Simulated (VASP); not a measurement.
GaSe (relaxed from the layer:beta-GaS structure): computed properties

Method: PBEsol GGA, VASP's PBE PAW potentials (set 64) (plane waves; VASP).

```
Property                                                                                                               Value
-----------------------------------------------  ---------------------------------------------------------------------------
space group                                                                                                      P-6m2 (187)
cell                                             a = 3.748 Å, b = 3.748 Å, c = 19.462 Å, α = 90.00°, β = 90.00°, γ = 120.00°
band gap (over mesh and band path)                                                                                   2.05 eV
smallest direct gap (over mesh and band path)                                                                        2.16 eV
band-edge character without spin-orbit coupling                                                   indirect, K-Γ at 0.76 to Γ
band gap with spin-orbit coupling                                                                                    2.03 eV
optical Γ-point spectrum                                                     58 (×2), 127, 205 (×2), 211 (×2), 243, 306 cm⁻¹
```

```yaml
crystal:
  lattice:
    - [3.74797, 0.00000, 0.00000]
    - [-1.87399, 3.24584, 0.00000]
    - [0.00000, 0.00000, 19.46193]
  atoms:
    - { symbol: Ga, position: [0.66667, 0.33333, 0.43761] }
    - { symbol: Ga, position: [0.66667, 0.33333, 0.56239] }
    - { symbol: Se, position: [0.33333, 0.66667, 0.37747] }
    - { symbol: Se, position: [0.33333, 0.66667, 0.62253] }
```

The cell holds vacuum, so volume and density refer to the whole cell.  The cell holds a wide vacuum, so values per volume refer to the whole cell.

The cell is a sheet with vacuum, built from a generated structure.
